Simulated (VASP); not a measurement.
# ScCuO2 (P1) in VASP: single point with r2SCAN+U

Aim: the single point of ScCuO2 with r2SCAN+U.

Program: VASP 6.6.1. These are calculated values, not measurements. Logs are shortened: lines on timing, memory, paths and dates and some standing lists are left out, and cuts for length are marked.

## 1. The cell of the first run

The typed cell holds 4 atoms: a = 3.205 Å, b = 3.257 Å, c = 5.959 Å, α = 74.98°, β = 89.18°, γ = 61.12°.

## 2. Single point, r2SCAN+U, collinear spin, zero start

The input, POSCAR:

```
ScCuO2
1.0
    1.6165470000      2.7671540000      0.0293250000
   -1.6688160000      2.7973310000     -0.0311350000
   -1.5442870000      0.9406480000      5.6783710000
Sc O Cu
1 2 1
Direct
    0.4313240000      0.9980640000      0.4972860000
    0.1442410000      0.7858770000      0.3334290000
    0.9722960000      0.1707790000      0.7216260000
    0.9562120000      0.9059380000      0.0434660000
```

The input, INCAR.step1:

```
SYSTEM = ScCuO2
PREC = Accurate
ENCUT = 520
ISMEAR = -1
SIGMA = 0.1
LREAL = .FALSE.
LASPH = .TRUE.
NELM = 150
ISPIN = 2
MAGMOM = 0 0 0 0
LMAXMIX = 4
LDAU = .TRUE.
LDAUTYPE = 2
LDAUL = -1 -1 2
LDAUU = 0 0 2.67
LDAUJ = 0 0 0
NBANDS = 29
GGA = PE
ALGO = Normal
EDIFF = 1E-4
LWAVE = .TRUE.
LCHARG = .FALSE.
```

The input, INCAR.step2:

```
SYSTEM = ScCuO2
PREC = Accurate
ENCUT = 520
EDIFF = 1E-6
ISMEAR = -1
SIGMA = 0.1
LREAL = .FALSE.
LASPH = .TRUE.
NELM = 150
ALGO = Normal
ISIF = 2
LWAVE = .FALSE.
LCHARG = .FALSE.
ISPIN = 2
MAGMOM = 0 0 0 0
LORBIT = 11
LMAXMIX = 4
LDAU = .TRUE.
LDAUTYPE = 2
LDAUL = -1 -1 2
LDAUU = 0 0 2.67
LDAUJ = 0 0 0
LDAUPRINT = 1
METAGGA = R2SCAN
LMIXTAU = .TRUE.
NBANDS = 29
ISTART = 1
```

The input, KPOINTS:

```
Automatic mesh
0
Gamma
  6 7 3
  0 0.5 0
```

Potentials or basis: VASP PAW PBE potentials, release 64 (Sc_sv, O, Cu).

Command:

```bash
cat potpaw_PBE.64/Sc_sv/POTCAR potpaw_PBE.64/O/POTCAR potpaw_PBE.64/Cu/POTCAR > POTCAR
cp INCAR.step1 INCAR
mpirun -np 1 vasp_std > vasp.out
cp INCAR.step2 INCAR
mpirun -np 1 vasp_std > vasp.out
```

OUTCAR:

```text
SYSTEM = ScCuO2
   PREC = Accurate
   ENCUT = 520
   EDIFF = 1E-6
   ISMEAR = -1
   LREAL = .FALSE.
   LASPH = .TRUE.
   NELM = 150
   ISIF = 2
   ISPIN = 2
   LORBIT = 11
   METAGGA = R2SCAN
   ISTART = 1

 ion  position               nearest neighbor table
   1  0.431  0.998  0.497-   2 1.81   3 1.95   2 2.20   2 2.33   3 2.40   3 2.55
   2  0.144  0.786  0.333-   4 1.72   1 1.81   1 2.20   1 2.33
   3  0.972  0.171  0.722-   4 1.90   1 1.95   1 2.40   1 2.55
   4  0.956  0.906  0.043-   2 1.72   3 1.90

  LATTYP: Found a triclinic cell.
 ALAT       =     3.2574494553
 B/A-ratio  =     0.9838603183
 C/A-ratio  =     1.8294446987
 COS(alpha) =     0.0142952603
 COS(beta)  =     0.2591998713
 COS(gamma) =     0.4829644414

  Lattice vectors:

 A1 = (   1.6688160000,  -2.7973310000,   0.0311350000)
 A2 = (  -1.6165470000,  -2.7671540000,  -0.0293250000)
 A3 = (   1.5442870000,  -0.9406480000,  -5.6783710000)

Analysis of symmetry for initial positions (statically):
=====================================================================
 Subroutine PRICEL returns:
 Original cell was already a primitive cell.

 Routine SETGRP: Setting up the symmetry group for a
 triclinic supercell.

 Subroutine GETGRP returns: Found  1 space group operations
 (whereof  1 operations were pure point group operations)
 out of a pool of  2 trial point group operations.

The static configuration has the point symmetry C_1 .

Analysis of symmetry for dynamics (positions and initial velocities):
=====================================================================
 Subroutine PRICEL returns:
 Original cell was already a primitive cell.

 Routine SETGRP: Setting up the symmetry group for a
[... 191 lines left out ...]
  o =  0.9498  v =  0.0000  0.0000  0.0000  0.0000  0.0000 -0.3482 -0.0431 -0.0685  0.1063 -0.9279      0.0000  0.0000  0.0000  0.0000  0.0000  0.0000  0.0000  0.0000  0.0000  0.0000
  o =  0.9498  v = -0.3482 -0.0431 -0.0685  0.1063 -0.9278  0.0000  0.0000  0.0000  0.0000  0.0000      0.0000  0.0000  0.0000  0.0000  0.0000  0.0000  0.0000  0.0000  0.0000  0.0000
  o =  0.9512  v =  0.9099 -0.0216 -0.0562 -0.1989 -0.3591  0.0000  0.0000  0.0000  0.0000  0.0000      0.0000  0.0000  0.0000  0.0000  0.0000  0.0000  0.0000  0.0000  0.0000  0.0000
  o =  0.9512  v =  0.0000  0.0000  0.0000  0.0000  0.0000  0.9099 -0.0216 -0.0562 -0.1989 -0.3591      0.0000  0.0000  0.0000  0.0000  0.0000  0.0000  0.0000  0.0000  0.0000  0.0000
  o =  0.9656  v = -0.1286 -0.8102  0.1231 -0.5584  0.0128  0.0000  0.0000  0.0000  0.0000  0.0000      0.0000  0.0000  0.0000  0.0000  0.0000  0.0000  0.0000  0.0000  0.0000  0.0000
  o =  0.9656  v =  0.0000  0.0000  0.0000  0.0000  0.0000 -0.1286 -0.8102  0.1231 -0.5583  0.0128      0.0000  0.0000  0.0000  0.0000  0.0000  0.0000  0.0000  0.0000  0.0000  0.0000
  o =  0.9660  v =  0.0000  0.0000  0.0000  0.0000  0.0000  0.1828 -0.5674  0.0727  0.7984  0.0439      0.0000  0.0000  0.0000  0.0000  0.0000  0.0000  0.0000  0.0000  0.0000  0.0000
  o =  0.9660  v =  0.1828 -0.5675  0.0727  0.7983  0.0439  0.0000  0.0000  0.0000  0.0000  0.0000      0.0000  0.0000  0.0000  0.0000  0.0000  0.0000  0.0000  0.0000  0.0000  0.0000

 number of electron      34.0000007 magnetization      -0.0000000

 Free energy of the ion-electron system (eV)
  ---------------------------------------------------
  ext. energy  EPLUGINS =         0.00000000
  ---------------------------------------------------
  free energy    TOTEN  =       -42.29764244 eV

  energy without entropy =      -42.29764229  energy(sigma->0) =      -42.29764236

 E-fermi :   4.6115     XC(G=0): -11.1866

 val. band max:        3.0544551605   @ k =  -0.3333   0.3571   0.0000
 cond. band min:       6.0547664959   @ k =   0.5000   0.5000   0.0000
 fundamental gap:      3.0003113355
 Fermi energy:         4.6115448541

 spin component 1

 k-point     1 :      -0.0000    0.0714    0.0000
  band No.  band energies     occupation
      1     -47.2499      1.00000
      2     -25.2497      1.00000
      3     -24.8855      1.00000
      4     -24.7917      1.00000
      5     -16.6875      1.00000
      6     -14.6794      1.00000
[... 1529 lines left out ...]
     28      18.5203      0.00000
     29      19.8869      0.00000

 [... further k-points ...]

------------------------ aborting loop because EDIFF is reached ----------------------------------------

  FORCE on cell =-STRESS in cart. coord.  units (eV):
  Direction    XX          YY          ZZ          XY          YZ          ZX
  --------------------------------------------------------------------------------------
  -------------------------------------------------------------------------------------
  Total       -1.1491564      4.0595140      2.9617893     -0.1167159      3.8972439     -1.5496801
  in kB      -35.2976842    124.6927212     90.9748234     -3.5850645    119.7084027    -47.6002367
  external PRESSURE =      60.1232868 kB  Pullay stress =       0.0000000 kB

 VOLUME and BASIS-vectors are now :
 -----------------------------------------------------------------------------
  energy-cutoff  :      520.00
  volume of cell :       52.16
      direct lattice vectors                 reciprocal lattice vectors
     1.616547000  2.767154000  0.029325000     0.305087279  0.182594083  0.052723846
    -1.668816000  2.797331000 -0.031135000    -0.300711806  0.176850336 -0.111077499
    -1.544287000  0.940648000  5.678371000    -0.003224401  0.000026709  0.175225514

 POSITION                                       TOTAL-FORCE (eV/Angst)
 -----------------------------------------------------------------------------------
     -1.73628      4.45323      2.80535         0.723221      3.908067      3.423553
     -1.59322      2.91113      1.87310         0.263925     -3.419649      0.572716
      0.17237      3.84701      4.12086        -1.089368     -1.041712     -0.675700
     -0.03321      5.22108      0.24665         0.102222      0.553293     -3.320569
 -----------------------------------------------------------------------------------
    total drift:                                0.001870      0.002040      0.001412

  FREE ENERGIE OF THE ION-ELECTRON SYSTEM (eV)
  ---------------------------------------------------
  free  energy   TOTEN  =       -42.2976424395 eV

  energy  without entropy=      -42.2976422882  energy(sigma->0) =      -42.29764236

 total charge

# of ion       s       p       d       tot
------------------------------------------
    1        2.217   6.261   1.192   9.670
    2        1.573   3.588   0.000   5.161
    3        1.559   3.471   0.000   5.031
    4        0.424   0.347   9.364  10.135
--------------------------------------------------
tot          5.774  13.667  10.556  29.996

 magnetization (x)

# of ion       s       p       d       tot
------------------------------------------
    1       -0.000   0.000   0.000   0.000
    2       -0.000  -0.000   0.000  -0.000
    3        0.000  -0.000   0.000   0.000
    4        0.000   0.000   0.000   0.000
--------------------------------------------------
tot          0.000  -0.000   0.000   0.000
```

OUTCAR.step1:

```text
SYSTEM = ScCuO2
   PREC = Accurate
   ENCUT = 520
   ISMEAR = -1
   LREAL = .FALSE.
   LASPH = .TRUE.
[... 1795 lines left out ...]
     -1.59322      2.91113      1.87310         0.276516     -3.220488      0.666996
      0.17237      3.84701      4.12086        -1.003247     -0.944860     -0.661749
     -0.03321      5.22108      0.24665         0.089361      0.472515     -3.251396
 -----------------------------------------------------------------------------------
    total drift:                                0.001374     -0.002005     -0.011184

  FREE ENERGIE OF THE ION-ELECTRON SYSTEM (eV)
  ---------------------------------------------------
  free  energy   TOTEN  =       -27.2278104427 eV

  energy  without entropy=      -27.2278098632  energy(sigma->0) =      -27.22781015
```

Wall time 3.4 min (1 thread of Intel Xeon 6975P-C (Granite Rapids), shared host); peak memory 0.31 GiB.

Results:

- Free energy: -42.2976 eV
- Pressure: 6.0 GPa
- Largest force: 5.246 eV/Å
- Band gap on the k mesh: 3.00 eV (least direct gap 3.05 eV)
- Net moment: 0.00 μB per cell
- Valence electrons inside the program's atomic spheres: Sc 9.67; O 5.16, 5.03; Cu 10.13

Forces on the atoms (eV/Å):
```
Sc   0.723  3.908  3.424
O    0.264 -3.420  0.573
O   -1.089 -1.042 -0.676
Cu   0.102  0.553 -3.321
```

Eigenvalues of the final occupation matrices:
| site | spin | trace | eigenvalues |
| --- | --- | --- | --- |
| site 4 d | 1 | 4.69 | 0.86 0.95 0.95 0.97 0.97 |
| site 4 d | 2 | 4.69 | 0.86 0.95 0.95 0.97 0.97 |

Caveat: the cell stands under pressure; the PAW data sets were made with another functional, which shifts forces and pressure a little; a shifted mesh leaves out Γ, where band edges can lie. A k mesh can miss the band edges.
